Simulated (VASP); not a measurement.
Input of a VASP 6.6.1 run:

Contents of INCAR:

```
  PREC = Accurate
  ENCUT = 520
  EDIFF = 1E-6
  ISMEAR = 0
  SIGMA = 0.1
  LREAL = False
  LASPH = True
  NELM = 100
  ALGO = Normal
  ISIF = 2
  LWAVE = False
  LCHARG = True
  GGA = PS
  LELF = True
  LVHAR = True
  NBANDS = 28
```

The input KPOINTS:

```
Automatic mesh
0
Gamma
  6 6 6
```

File POSCAR:

```
HfTaO3
1.0
    3.9608265993      0.0000000000      0.0000000000
    0.0000000000      3.9608265993      0.0000000000
    0.0000000000      0.0000000000      3.9608265993
Hf Ta O
1 1 3
Direct
    0.0000000000      0.0000000000      0.0000000000
    0.5000000000      0.5000000000      0.5000000000
    0.0000000000      0.5000000000      0.5000000000
    0.5000000000      0.0000000000      0.5000000000
    0.5000000000      0.5000000000      0.0000000000
```

Potentials or basis: VASP PAW PBE potentials, release 64 (Hf_pv, Ta_pv, O).

The run is started by

```sh
$ cat potpaw_PBE.64/Hf_pv/POTCAR potpaw_PBE.64/Ta_pv/POTCAR potpaw_PBE.64/O/POTCAR > POTCAR
$ mpirun -np 1 vasp_std > vasp.out
```

Q: Predict the band gap on the k mesh.

A: None (metal or under the smearing width).

Q: Estimate the pressure.

A: -0.5 GPa.

Caveat: the PAW data sets were made with another functional, which shifts forces and pressure a little; an odd number of electrons without spin polarisation forces a metal; a magnetic or distorted state may lie lower. The run has no spin-orbit coupling, so splittings on Hf, Ta are missing.

The PBEsol single point behind this (5 atoms in its input) needed 20 s of wall time on one MPI rank of AMD EPYC 9R14 (Zen 4). The host was shared with other jobs, which can slow a run.
